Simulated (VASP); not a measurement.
# SrCrF6 (P1) in VASP: single point with PBE+U

Aim: the single point of SrCrF6 with PBE+U.

Program: VASP 6.6.1. These are calculated values, not measurements. Logs are shortened: lines on timing, memory, paths and dates and some standing lists are left out, and cuts for length are marked.

## (1) The structure

The typed cell holds 8 atoms: a = 4.799 Å, b = 4.799 Å, c = 4.801 Å, α = 98.28°, β = 98.30°, γ = 98.29°.

The cell was built by a generator and needn't be a form met in nature.

## (2) Single point, PBE+U

The input, INCAR:

```
SYSTEM = SrCrF6
  ALGO = Normal
  EDIFF = 1E-6
  ENCUT = 520
  GGA = PE
  ISIF = 2
  ISMEAR = 1
  LASPH = .TRUE.
  LCHARG = .TRUE.
  LDAU = .TRUE.
  LDAUJ = 0 0 0.83
  LDAUL = -1 -1 2
  LDAUPRINT = 1
  LDAUTYPE = 1
  LDAUU = 0 0 5.27
  LELF = .TRUE.
  LMAXMIX = 4
  LREAL = .FALSE.
  LVHAR = .TRUE.
  LWAVE = .FALSE.
  NBANDS = 42
  NELM = 150
  PREC = Accurate
  SIGMA = 0.0218
```

The input, KPOINTS:

```
Automatic mesh
0
Gamma
  4 4 4
  0.5 0.5 0.5
```

The input, POSCAR:

```
SrCrF6
1.0
    3.6296090000      2.0962030000      2.3368840000
   -3.6294850000      2.0954530000      2.3373630000
   -0.0005870000     -4.1931870000      2.3384970000
Sr F Cr
1 6 1
Direct
    0.4993180000      0.4923560000      0.5204620000
    0.2901700000      0.8791630000      0.2797440000
    0.2329470000      0.2349810000      0.8781700000
    0.8747830000      0.2839050000      0.2675260000
    0.7132440000      0.1418200000      0.7459830000
    0.1274940000      0.7228680000      0.7582500000
    0.7247960000      0.7414340000      0.1270470000
    0.0416550000      0.9691870000      0.0123990000
```

Potentials or basis: VASP PAW PBE potentials, release 64 (Sr_sv, F, Cr_pv).

Started as:

```
> cat potpaw_PBE.64/Sr_sv/POTCAR potpaw_PBE.64/F/POTCAR potpaw_PBE.64/Cr_pv/POTCAR > POTCAR
> mpirun -np 1 vasp_std > vasp.out
```

OUTCAR:

```text
SYSTEM = SrCrF6
   EDIFF = 1E-6
   ENCUT = 520
   GGA = PE
   ISIF = 2
   ISMEAR = 1
   LASPH = .TRUE.
   LREAL = .FALSE.
   NELM = 150
   PREC = Accurate

 ion  position               nearest neighbor table
   1  0.499  0.492  0.520-   5 2.40   6 2.55   4 2.55   2 2.57   3 2.63   7 2.65   7 2.97   2 2.97
                             4 3.03   6 3.05   5 3.12   3 3.16   8 3.49   8 3.54   8 4.13
   2  0.290  0.879  0.280-   8 1.77   1 2.57   1 2.97
   3  0.233  0.235  0.878-   8 1.72   1 2.63   1 3.16
   4  0.875  0.284  0.268-   8 2.13   1 2.55   1 3.03
   5  0.713  0.142  0.746-   8 2.21   1 2.40   1 3.12
   6  0.127  0.723  0.758-   8 1.71   1 2.55   1 3.05
   7  0.725  0.741  0.127-   8 1.94   1 2.65   1 2.97
   8  0.042  0.969  0.012-   6 1.71   3 1.72   2 1.77   7 1.94   4 2.13   5 2.21   1 3.49   1 3.54
                             1 4.13

  LATTYP: Found a triclinic cell.
 ALAT       =     4.7988702149
 B/A-ratio  =     1.5132457054
 C/A-ratio  =     0.9999608118
 COS(alpha) =     0.0000112190
 COS(beta)  =     0.1441260168
 COS(gamma) =     0.7563038968

  Lattice vectors:

 A1 = (  -3.6296090000,  -2.0962030000,  -2.3368840000)
 A2 = (  -3.6301960000,  -6.2893900000,   0.0016130000)
 A3 = (  -3.6294850000,   2.0954530000,   2.3373630000)

Analysis of symmetry for initial positions (statically):
=====================================================================
 Subroutine PRICEL returns:
 Original cell was already a primitive cell.

 Routine SETGRP: Setting up the symmetry group for a
 triclinic supercell.

 Subroutine GETGRP returns: Found  1 space group operations
 (whereof  1 operations were pure point group operations)
 out of a pool of  2 trial point group operations.

The static configuration has the point symmetry C_1 .

Analysis of symmetry for dynamics (positions and initial velocities):
=====================================================================
 Subroutine PRICEL returns:
 Original cell was already a primitive cell.

 Routine SETGRP: Setting up the symmetry group for a
 triclinic supercell.

 Subroutine GETGRP returns: Found  1 space group operations
 (whereof  1 operations were pure point group operations)
 out of a pool of  2 trial point group operations.

The dynamic configuration has the point symmetry C_1 .

 Subroutine INISYM returns: Found  1 space group operations
 (whereof  1 operations are pure point group operations),
 and found     1 'primitive' translations

----------------------------------------------------------------------------------------

                                     Primitive cell

  volume of cell :     106.7165

  direct lattice vectors                    reciprocal lattice vectors
     3.629609000  2.096203000  2.336884000     0.137759433  0.079520638  0.142623990
    -3.629485000  2.095453000  2.337363000    -0.137757047  0.079549067  0.142605806
    -0.000587000 -4.193187000  2.338497000     0.000025832 -0.158976280  0.142562828

  length of vectors
     4.798870215  4.798682156  4.801185872     0.213641747  0.213638652  0.213535988

  position of ions in fractional coordinates (direct lattice)
     0.499318000  0.492356000  0.520462000
     0.290170000  0.879163000  0.279744000
     0.232947000  0.234981000  0.878170000
     0.874783000  0.283905000  0.267526000
     0.713244000  0.141820000  0.745983000
     0.127494000  0.722868000  0.758250000
     0.724796000  0.741434000  0.127047000
     0.041655000  0.969187000  0.012399000

  ion indices of the primitive-cell ions
   primitive index   ion index
                 1           1
                 2           2
                 3           3
                 4           4
                 5           5
                 6           6
                 7           7
[... 71 lines left out ...]
   ENCUT  =  520.0 eV  38.22 Ry    6.18 a.u.   8.92  8.92  8.93*2*pi/ulx,y,z
   NELM   =    150;   NELMIN=  2; NELMDL= -5     # of ELM steps
   EDIFF  = 0.1E-05   stopping-criterion for ELM
   LREAL  =      F    real-space projection
   EDIFFG = 0.1E-04   stopping-criterion for IOM
   NSW    =      0    number of steps for IOM
   IBRION =     -1    ionic relax: 0-MD 1-quasi-New 2-CG
   NFREE  =      0    steps in history (QN), initial steepest desc. (CG)
   ISIF   =      2    stress and relaxation
   ISYM   =      2    0-nonsym 1-usesym 2-fastsym
   POTIM  = 0.5000    time-step for ionic-motion
   TEBEG  =    0.0;   TEEND  =   0.0 temperature during run
   PSTRESS=    0.0 pullay stress
   NELECT =      64.0000    total number of electrons
   NUPDOWN=      -1.0000    fix difference up-down
   EMIN   =  10.00;   EMAX   =-10.00  energy-range for DOS
   EFERMI =   0.00;   METHOD = LEGACY
   ISMEAR =     1;   SIGMA  =   0.02  broadening in eV -4-tet -1-fermi 0-gaus
   EFERMI_NEDOS =   21; number of points for ismear=-14 and -15
   IALGO  =     38    algorithm
   IMIX   =      4    mixing-type and parameters
     AMIX     =   0.40;   BMIX     =  1.00
     AMIX_MAG =   1.60;   BMIX_MAG =  1.00
  volume/ion in A,a.u.               =      13.34        90.02
  Fermi-wavevector in a.u.,A,eV,Ry     =   1.380567  2.608894 25.932241  1.905966
  Thomas-Fermi vector in A             =   2.505432
   LORBIT       =      0    0 simple, 1 ext, 2 COOP (PROOUT), +10 PAW based schemes
 LDA+U is selected, type is set to LDAUTYPE =  1
   angular momentum for each species LDAUL =    -1   -1    2
   U (eV)           for each species LDAUU =   0.0  0.0  5.3
   J (eV)           for each species LDAUJ =   0.0  0.0  0.8
   GGA     = PE    functional components
   LHFCALC =     F    Hartree Fock is set to
   AEXX    =    0.0000 exact exchange contribution
   IVDW    =     0    specifies the selected vdW correction
   LEPSILON=     F    determine dielectric tensor
   LRPA    =     F    only Hartree local field effects (RPA)
 non-spin polarized calculation
 Methfessel and Paxton  Order N= 1 SIGMA  =   0.02
  energy-cutoff  :      520.00
  volume of cell :      106.72
 maximum number of plane-waves:      2902
   NGX = 17   NGY = 17   NGZ = 17

atom =   8  type =  3  l = 2

 onsite density matrix

spin component  1

  0.2925 -0.0103 -0.0019 -0.0838  0.0153
 -0.0103  0.2322 -0.0131  0.0012 -0.0999
 -0.0019 -0.0131  0.9533  0.0105 -0.0463
 -0.0838  0.0012  0.0105  0.2166 -0.0055
  0.0153 -0.0999 -0.0463 -0.0055  0.2984

spin component  2

  0.2925 -0.0103 -0.0019 -0.0838  0.0153
 -0.0103  0.2322 -0.0131  0.0012 -0.0999
 -0.0019 -0.0131  0.9533  0.0105 -0.0463
 -0.0838  0.0012  0.0105  0.2166 -0.0055
  0.0153 -0.0999 -0.0463 -0.0055  0.2984

 occupancies and eigenvectors

  o =  0.1579  v =  0.1268  0.7851  0.0435  0.2098  0.5671  0.0000  0.0000  0.0000  0.0000  0.0000      0.0000  0.0000  0.0000  0.0000  0.0000  0.0000  0.0000  0.0000  0.0000  0.0000
  o =  0.1579  v =  0.0000  0.0000  0.0000  0.0000  0.0000  0.1268  0.7851  0.0435  0.2098  0.5671      0.0000  0.0000  0.0000  0.0000  0.0000  0.0000  0.0000  0.0000  0.0000  0.0000
  o =  0.1627  v = -0.5289  0.1803  0.0224 -0.8120  0.1674  0.0000  0.0000  0.0000  0.0000  0.0000      0.0000  0.0000  0.0000  0.0000  0.0000  0.0000  0.0000  0.0000  0.0000  0.0000
  o =  0.1627  v =  0.0000  0.0000  0.0000  0.0000  0.0000 -0.5289  0.1803  0.0224 -0.8120  0.1674      0.0000  0.0000  0.0000  0.0000  0.0000  0.0000  0.0000  0.0000  0.0000  0.0000
  o =  0.3366  v =  0.0000  0.0000  0.0000  0.0000  0.0000  0.7278  0.2905 -0.0120 -0.4889 -0.3831      0.0000  0.0000  0.0000  0.0000  0.0000  0.0000  0.0000  0.0000  0.0000  0.0000
  o =  0.3366  v =  0.7278  0.2905 -0.0120 -0.4889 -0.3831  0.0000  0.0000  0.0000  0.0000  0.0000      0.0000  0.0000  0.0000  0.0000  0.0000  0.0000  0.0000  0.0000  0.0000  0.0000
  o =  0.3790  v =  0.0000  0.0000  0.0000  0.0000  0.0000  0.4177 -0.5164  0.0510 -0.2397  0.7062      0.0000  0.0000  0.0000  0.0000  0.0000  0.0000  0.0000  0.0000  0.0000  0.0000
  o =  0.3790  v =  0.4177 -0.5164  0.0510 -0.2397  0.7062  0.0000  0.0000  0.0000  0.0000  0.0000      0.0000  0.0000  0.0000  0.0000  0.0000  0.0000  0.0000  0.0000  0.0000  0.0000
  o =  0.9568  v =  0.0000  0.0000  0.0000  0.0000  0.0000 -0.0062 -0.0084  0.9974  0.0154 -0.0692      0.0000  0.0000  0.0000  0.0000  0.0000  0.0000  0.0000  0.0000  0.0000  0.0000
  o =  0.9568  v = -0.0062 -0.0084  0.9974  0.0154 -0.0692  0.0000  0.0000  0.0000  0.0000  0.0000      0.0000  0.0000  0.0000  0.0000  0.0000  0.0000  0.0000  0.0000  0.0000  0.0000

 number of electron      64.0000001 magnetization

 Free energy of the ion-electron system (eV)
  ---------------------------------------------------
  ext. energy  EPLUGINS =         0.00000000
  ---------------------------------------------------
  free energy    TOTEN  =       -39.05819381 eV

  energy without entropy =      -39.05837281  energy(sigma->0) =      -39.05825348

 E-fermi :   0.2283     XC(G=0):  -9.6458

 val. band max:        0.2150728757   @ k =   0.1250   0.1250   0.1250
 cond. band min:       1.3892524687   @ k =  -0.1250   0.1250   0.1250
 fundamental gap:      1.1741795930
 Fermi energy:         0.2282841153

 k-point     1 :       0.1250    0.1250    0.1250
  band No.  band energies     occupation
      1     -44.6974      2.00000
      2     -44.3048      2.00000
      3     -43.2753      2.00000
      4     -32.4357      2.00000
      5     -22.9432      2.00000
      6     -22.4475      2.00000
[... 1069 lines left out ...]
     41       9.0115      0.00000
     42       9.6782      0.00000

 [... further k-points ...]

------------------------ aborting loop because EDIFF is reached ----------------------------------------

  FORCE on cell =-STRESS in cart. coord.  units (eV):
  Direction    XX          YY          ZZ          XY          YZ          ZX
  --------------------------------------------------------------------------------------
  -------------------------------------------------------------------------------------
  Total       -1.1992798      2.3421244      4.1889577      0.0496136     -1.0545878     -1.7395813
  in kB      -18.0052576     35.1632324     62.8904642      0.7448689    -15.8329397    -26.1170168
  external PRESSURE =      26.6828130 kB  Pullay stress =       0.0000000 kB

 VOLUME and BASIS-vectors are now :
 -----------------------------------------------------------------------------
  energy-cutoff  :      520.00
  volume of cell :      106.72
      direct lattice vectors                 reciprocal lattice vectors
     3.629609000  2.096203000  2.336884000     0.137759433  0.079520638  0.142623990
    -3.629485000  2.095453000  2.337363000    -0.137757047  0.079549067  0.142605806
    -0.000587000 -4.193187000  2.338497000     0.000025832 -0.158976280  0.142562828

 POSITION                                       TOTAL-FORCE (eV/Angst)
 -----------------------------------------------------------------------------------
      0.02502     -0.10401      3.53476         0.549424      0.263914      0.141065
     -2.13787      1.27748      3.38720         0.114803     -0.657279      0.490961
     -0.00787     -2.70164      3.14720        -0.133410      1.328668      1.385445
      2.14453      1.30685      3.33346         1.921440      0.476404      0.425324
      2.07363     -1.33576      3.74273         1.617585     -0.646270     -0.424569
     -2.16133     -1.39749      3.76071         1.831466      1.075252     -1.793159
     -0.06037      2.54023      3.72386         0.542028      1.475275      0.325846
     -3.36647      2.06621      2.39168        -6.443335     -3.315964     -0.550912
 -----------------------------------------------------------------------------------
    total drift:                                0.000965      0.000555      0.000289

  FREE ENERGIE OF THE ION-ELECTRON SYSTEM (eV)
  ---------------------------------------------------
  free  energy   TOTEN  =       -39.0581938060 eV

  energy  without entropy=      -39.0583728145  energy(sigma->0) =      -39.05825348
```

It took 2.6 min on 1 thread of Intel Xeon Platinum 8259CL at 2.50GHz (Skylake/Cascade Lake), shared host; peak memory 0.28 GiB.

What came out:

| Quantity | Value |
| --- | --- |
| Free energy | -39.0582 eV |
| Pressure | 2.7 GPa |
| Largest force | 7.267 eV/Å |
| Band gap on the k mesh | 1.17 eV, indirect (least direct gap 1.20 eV) |

Forces on the atoms (eV/Å):
```
Sr   0.549  0.264  0.141
F    0.115 -0.657  0.491
F   -0.133  1.329  1.385
F    1.921  0.476  0.425
F    1.618 -0.646 -0.425
F    1.831  1.075 -1.793
F    0.542  1.475  0.326
Cr  -6.443 -3.316 -0.551
```

Eigenvalues of the final occupation matrices:
| site | spin | trace | eigenvalues |
| --- | --- | --- | --- |
| site 8 d | 1 | 1.99 | 0.16 0.16 0.34 0.38 0.96 |
| site 8 d | 2 | 1.99 | 0.16 0.16 0.34 0.38 0.96 |

Caveat: forces of over 1 eV/Å show positions far from the minimum, so gaps and moduli don't describe the material at rest. Spin polarisation is off, so any magnetic state and its effect on volume and gap are missing.
